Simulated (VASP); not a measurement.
Band gaps of TiO2 (rutile) from VASP (PAW), without and with spin-orbit coupling. Semilocal levels are at their own relaxed cell, hybrids and mBJ at PBE's; 0.00 means no gap at that level.

The cell of the LDA run:

```
TiO2
1.0
    4.55356     0.00000     0.00000
    0.00000     4.55356     0.00000
    0.00000     0.00000     2.92366
Ti O
2 4
Direct
  0.00000   0.00000   0.00000
  0.50000   0.50000   0.50000
  0.30400   0.30400   0.00000
  0.80400   0.19600   0.50000
  0.19600   0.80400   0.50000
  0.69600   0.69600   0.00000
```

```json
[
 {"level": "LDA", "gap without SOC (eV)": "1.82", "gap with SOC (eV)": "(withheld)", "shift (eV)": "(withheld)"},
 {"level": "PBE", "gap without SOC (eV)": "1.82", "gap with SOC (eV)": "(withheld)", "shift (eV)": "(withheld)"}
]
```

Q: Some entries are withheld; supply them.

A: 
- PBE, gap with SOC (eV): 1.82
- PBE, shift (eV): +0.00
- LDA, gap with SOC (eV): 1.82
- LDA, shift (eV): +0.00

Only levels that ran to the end are used. Left out are those held back, those with too coarse a band path, GW runs whose mesh misses a band edge, hybrids' fits of cells that aren't cubic and levels without matching references; a question may draw on a part of the rest.

The compound is TiO2 in the rutile structure.
